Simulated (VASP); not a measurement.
Calculation: PBEsol GGA, VASP's PBE PAW potentials (set 64) (plane waves; VASP 6.6.1).

VASP input:

**POSCAR**
```
HfSi
4.2319870
  0.0000000000   0.7071067263   0.7071067263
  0.7071067263   0.0000000000   0.7071067263
  0.7071067263   0.7071067263   0.0000000000
Hf Si
1 1
Cart
  0.0000000000   0.0000000000   0.0000000000
  0.3535533631   0.3535533631   0.3535533631
```

INCAR:
```
LASPH=.True.
LORBIT=11   # lm-projected
SIGMA=0.05   # width (eV)
ICHARG=11   # fixed density
ALGO=Normal
SYSTEM=HfSi
LMAXMIX=6   # l cut-off of mixed one-centre charges
NELM=100
GGA=PS
EDIFF=1E-7   # SCF stop (eV)
ISMEAR=0
LREAL=.False.   # projection in real space or not
LWAVE=.False.
PREC=Accurate
LCHARG=.False.
ENCUT=400   # plane-wave cut-off (eV)
```

KPOINTS:
```
k-points along high-symmetry lines
15
Line-mode
Reciprocal
  0.000000   0.000000   0.000000 ! GAMMA
 -0.500000  -0.500000   0.000000 ! X

 -0.500000  -0.500000   0.000000 ! X
 -0.375000  -0.375000   0.250000 ! U

 -0.375000   0.000000   0.375000 ! K
  0.000000   0.000000   0.000000 ! GAMMA

  0.000000   0.000000   0.000000 ! GAMMA
  0.000000   0.000000   0.500000 ! L

  0.000000   0.000000   0.500000 ! L
 -0.500000  -0.250000   0.250000 ! W

 -0.500000  -0.250000   0.250000 ! W
 -0.500000  -0.500000   0.000000 ! X
```

POTCAR, in this order: Hf_pv Si (PBE.64 set). Program: vasp_std. Read from the step before: CHGCAR.

The resulting files:

File OSZICAR:
```
       N       E                     dE             d eps       ncg     rms          rms(c)
DAV:   1     0.152813192711E+02    0.15281E+02   -0.64342E+03  2244   0.882E+02
DAV:   2    -0.133338318164E+02   -0.28615E+02   -0.26771E+02  2515   0.152E+02
DAV:   3    -0.145912888074E+02   -0.12575E+01   -0.12242E+01  2654   0.229E+01
DAV:   4    -0.146172077501E+02   -0.25919E-01   -0.25754E-01  2508   0.331E+00
DAV:   5    -0.146179653817E+02   -0.75763E-03   -0.75681E-03  2873   0.427E-01
DAV:   6    -0.146179789759E+02   -0.13594E-04   -0.13593E-04  2610   0.484E-02
DAV:   7    -0.146179792405E+02   -0.26452E-06   -0.26459E-06  2779   0.595E-03
DAV:   8    -0.146179792479E+02   -0.74554E-08   -0.74601E-08  2090   0.854E-04
   1 F= -.14617979E+02 E0= -.14613767E+02  d E =-.842380E-02
```

OUTCAR:
```
 val. band max:        2.8216917380   @ k =  -0.4732  -0.4732   0.0536

 cond. band min:       2.8309995557   @ k =  -0.4821  -0.4821   0.0357



 k-point     1 :       0.0000    0.0000    0.0000
  band No.  band energies     occupation
      1     -27.9970      2.00000
      2     -27.9970      2.00000
      3     -27.9970      2.00000
      4      -5.4496      2.00000
      5       1.5210      2.00000
      6       1.5210      2.00000
      7       1.5210      2.00000
      8       4.4918      0.00000
      9       4.4918      0.00000
     10       6.9661      0.00000
     11       9.7371      0.00000

 k-point     2 :      -0.0357   -0.0357    0.0000
  band No.  band energies     occupation
      1     -27.9976      2.00000
      2     -27.9973      2.00000
      3     -27.9973      2.00000
      4      -5.4297      2.00000
      5       1.4857      2.00000
      6       1.5307      2.00000
      7       1.5307      2.00000
      8       4.4587      0.00000
      9       4.5032      0.00000
     10       7.0293      0.00000
     11       9.7038      0.00000

 k-point     3 :      -0.0714   -0.0714    0.0000
  band No.  band energies     occupation
      1     -27.9991      2.00000
      2     -27.9978      2.00000
      3     -27.9978      2.00000
      4      -5.3706      2.00000
      5       1.3853      2.00000
      6       1.5599      2.00000
      7       1.5599      2.00000
      8       4.3628      0.00000
      9       4.5370      0.00000
     10       7.2128      0.00000
     11       9.5898      0.00000

 k-point     4 :      -0.1071   -0.1071    0.0000
  band No.  band energies     occupation
      1     -28.0015      2.00000
      2     -27.9988      2.00000
      3     -27.9988      2.00000
      4      -5.2733      2.00000
      5       1.2336      2.00000
      6       1.6086      2.00000
      7       1.6086      2.00000
      8       4.2134      0.00000
      9       4.5925      0.00000
     10       7.5007      0.00000
...
```

HfSi is a metal in this calculation: the "val. band max" and "cond. band min" in OUTCAR are only the sampled levels just below and above the Fermi level, not the edges of a gap. The density is held fixed in this step, so its total energy and stress have no physical meaning. Unless said otherwise, spin-orbit coupling is left out, though it shifts the bands of the heavy elements here.

The structure was generated: HfSi was put into the zinc blende type (F-43m), which need not be its known phase. It was relaxed first, which changed the volume by -26 %.
